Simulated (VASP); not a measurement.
Method: revPBE GGA, VASP's PBE PAW potentials (set 64) (plane waves; VASP).

A VASP calculation is set up with these files.

File POSCAR:
```
ZnF2
1
    4.7655168991     0.0000000000     0.0000000000
    0.0000000000     4.7655168991     0.0000000000
    0.0000000000     0.0000000000     3.1506118472
Zn F
2 4
Direct
  1.0000000000   0.0000000000   1.0000000000
  0.5000000000   0.5000000000   0.5000000000
  0.3045555292   0.3045555292   1.0000000000
  0.8045555292   0.1954444708   0.5000000000
  0.1954444708   0.8045555292   0.5000000000
  0.6954444708   0.6954444708   0.0000000000
```

### KPOINTS
```
Automatic mesh
0
Gamma
5 5 7
0 0 0
```

**INCAR**
```
ALGO = Normal
EDIFF = 1E-7
EDIFFG = -0.01
ENCUT = 520
GGA = RE
IBRION = 2
ISIF = 4
ISMEAR = 0
LASPH = .TRUE.
LCHARG = .FALSE.
LMAXMIX = 4
LREAL = .FALSE.
LWAVE = .FALSE.
NELM = 100
NSW = 30
PREC = Accurate
SIGMA = 0.05
SYSTEM = ZnF2
```

POTCAR, in this order: Zn F (PBE.64 set). Program: vasp_std.

Output of the run:

**OSZICAR**
```
       N       E                     dE             d eps       ncg     rms          rms(c)
DAV:   1     0.601205744176E+03    0.60121E+03   -0.27757E+04  1504   0.229E+03
DAV:   2     0.428758146239E+02   -0.55833E+03   -0.53638E+03  1659   0.537E+02
DAV:   3    -0.229483557188E+02   -0.65824E+02   -0.65461E+02  1705   0.194E+02
DAV:   4    -0.243798645990E+02   -0.14315E+01   -0.14304E+01  1691   0.314E+01
DAV:   5    -0.243932937552E+02   -0.13429E-01   -0.13427E-01  1740   0.294E+00    0.145E+01
DAV:   6    -0.214019969983E+02    0.29913E+01   -0.89557E+00  2368   0.478E+01    0.861E+00
DAV:   7    -0.215467002817E+02   -0.14470E+00   -0.24207E+00  1488   0.111E+01    0.540E+00
DAV:   8    -0.215984910300E+02   -0.51791E-01   -0.78769E-01  2370   0.206E+01    0.207E+00
DAV:   9    -0.215270451899E+02    0.71446E-01   -0.21183E-01  2529   0.147E+01    0.423E-01
DAV:  10    -0.215306648848E+02   -0.36197E-02   -0.91934E-02  2228   0.502E+00    0.303E-01
DAV:  11    -0.215305273854E+02    0.13750E-03   -0.13638E-02  2038   0.193E+00    0.132E-01
DAV:  12    -0.215308428619E+02   -0.31548E-03   -0.37351E-03  1544   0.437E-01    0.619E-02
DAV:  13    -0.215307632428E+02    0.79619E-04   -0.21343E-04  2047   0.293E-01    0.172E-02
DAV:  14    -0.215307602345E+02    0.30083E-05   -0.50131E-05  1741   0.273E-01    0.128E-02
DAV:  15    -0.215307596340E+02    0.60046E-06   -0.28487E-05  2283   0.102E-01    0.433E-03
DAV:  16    -0.215307599153E+02   -0.28123E-06   -0.20159E-06  1713   0.123E-02    0.229E-03
DAV:  17    -0.215307599645E+02   -0.49190E-07   -0.65521E-07  1754   0.807E-03
   1 F= -.21530760E+02 E0= -.21530760E+02  d E =-.215308E+02
       N       E                     dE             d eps       ncg     rms          rms(c)
DAV:   1    -0.215339619105E+02   -0.32020E-02   -0.90854E-01  1488   0.731E+00    0.510E-01
DAV:   2    -0.215349565690E+02   -0.99466E-03   -0.37201E-02  1782   0.163E+00    0.293E-01
DAV:   3    -0.215335965126E+02    0.13601E-02   -0.89069E-04  2313   0.420E-01    0.887E-02
DAV:   4    -0.215335167472E+02    0.79765E-04   -0.48745E-04  2022   0.204E-01    0.190E-02
DAV:   5    -0.215335233560E+02   -0.66088E-05   -0.80389E-05  1635   0.786E-02    0.743E-03
DAV:   6    -0.215335219142E+02    0.14418E-05   -0.45588E-06  1664   0.210E-02    0.317E-03
DAV:   7    -0.215335221506E+02   -0.23642E-06   -0.74817E-07  1670   0.710E-03    0.157E-03
DAV:   8    -0.215335222102E+02   -0.59525E-07   -0.15117E-07  1108   0.341E-03
   2 F= -.21533522E+02 E0= -.21533522E+02  d E =-.276225E-02
       N       E                     dE             d eps       ncg     rms          rms(c)
DAV:   1    -0.215358937969E+02   -0.23716E-02   -0.20621E+00  1488   0.110E+01    0.767E-01
DAV:   2    -0.215381857478E+02   -0.22920E-02   -0.84494E-02  1775   0.245E+00    0.441E-01
DAV:   3    -0.215351028920E+02    0.30829E-02   -0.20131E-03  2292   0.636E-01    0.133E-01
DAV:   4    -0.215349233425E+02    0.17955E-03   -0.11113E-03  2004   0.308E-01    0.288E-02
DAV:   5    -0.215349375533E+02   -0.14211E-04   -0.18003E-04  1642   0.117E-01    0.108E-02
DAV:   6    -0.215349349935E+02    0.25598E-05   -0.91694E-06  1887   0.382E-02    0.567E-03
DAV:   7    -0.215349356784E+02   -0.68498E-06   -0.19913E-06  1692   0.146E-02    0.207E-03
DAV:   8    -0.215349357809E+02   -0.10242E-06   -0.36361E-07  1585   0.549E-03    0.890E-04
DAV:   9    -0.215349358119E+02   -0.31083E-07   -0.36753E-08  1031   0.205E-03
   3 F= -.21534936E+02 E0= -.21534936E+02  d E =-.417585E-02
       N       E                     dE             d eps       ncg     rms          rms(c)
DAV:   1    -0.215349462011E+02   -0.10420E-04   -0.78913E-03  1488   0.682E-01    0.474E-02
DAV:   2    -0.215349552647E+02   -0.90636E-05   -0.32312E-04  1761   0.153E-01    0.271E-02
DAV:   3    -0.215349437015E+02    0.11563E-04   -0.78937E-06  2165   0.405E-02    0.836E-03
DAV:   4    -0.215349430126E+02    0.68893E-06   -0.42061E-06  2007   0.194E-02    0.179E-03
DAV:   5    -0.215349430630E+02   -0.50462E-07   -0.64067E-07  1599   0.787E-03
   4 F= -.21534943E+02 E0= -.21534943E+02  d E =-.418310E-02
```

### OUTCAR
```
------------------------ aborting loop because EDIFF is reached ----------------------------------------
  FORCE on cell =-STRESS in cart. coord.  units (eV):
  Direction    XX          YY          ZZ          XY          YZ          ZX
  --------------------------------------------------------------------------------------
  Total        2.7870000      2.7870000      2.8407487      0.0000000      0.0000000      0.0000000
  in kB       62.4069023     62.4069023     63.6104491      0.0000000      0.0000000      0.0000000
  external PRESSURE =      62.8080846 kB  Pullay stress =       0.0000000 kB
  volume of cell :       71.55
      direct lattice vectors                 reciprocal lattice vectors
     4.748294483 -0.000000000  0.000000000     0.210601934  0.000000000  0.000000000
    -0.000000000  4.748294483  0.000000000     0.000000000  0.210601934  0.000000000
     0.000000000  0.000000000  3.173508302     0.000000000  0.000000000  0.315108676
 POSITION                                       TOTAL-FORCE (eV/Angst)
 -----------------------------------------------------------------------------------
      0.00000      0.00000      0.00000        -0.000000     -0.000000      0.000000
      2.37415      2.37415      1.58675         0.000000     -0.000000      0.000000
      1.43815      1.43815      0.00000         0.006457      0.006457      0.000000
      3.81230      0.93600      1.58675         0.006457     -0.006457     -0.000000
      0.93600      3.81230      1.58675        -0.006457      0.006457      0.000000
      3.31015      3.31015      0.00000        -0.006457     -0.006457     -0.000000
 -----------------------------------------------------------------------------------
    total drift:                               -0.000000      0.000000     -0.000000
  FREE ENERGIE OF THE ION-ELECTRON SYSTEM (eV)
  ---------------------------------------------------
  free  energy   TOTEN  =       -21.5349430630 eV

  energy  without entropy=      -21.5349430630  energy(sigma->0) =      -21.53494306

 reached required accuracy - stopping structural energy minimisation
```
(Selected blocks of OUTCAR.)

File CONTCAR:
```
ZnF2
   1.00000000000000
     4.7482944826553526   -0.0000000000000000    0.0000000000000000
    -0.0000000000000000    4.7482944826553526    0.0000000000000000
     0.0000000000000000    0.0000000000000000    3.1735083015349130
  Zn              F
     2     4
Direct
     0.0000000000000000    0.0000000000000000    0.0000000000000000
     0.5000000000000000    0.5000000000000000    0.5000000000000000
     0.3028767939797400    0.3028767939797400    0.0000000000000000
     0.8028767939797401    0.1971232060202599    0.5000000000000000
     0.1971232060202599    0.8028767939797401    0.5000000000000000
     0.6971232060202599    0.6971232060202599    0.0000000000000000
```

The compound is ZnF2 in the rutile structure. This cell is one point of a volume scan, at 0.94 of the reference volume. Symmetry was kept, so distortions that lower it aren't found.
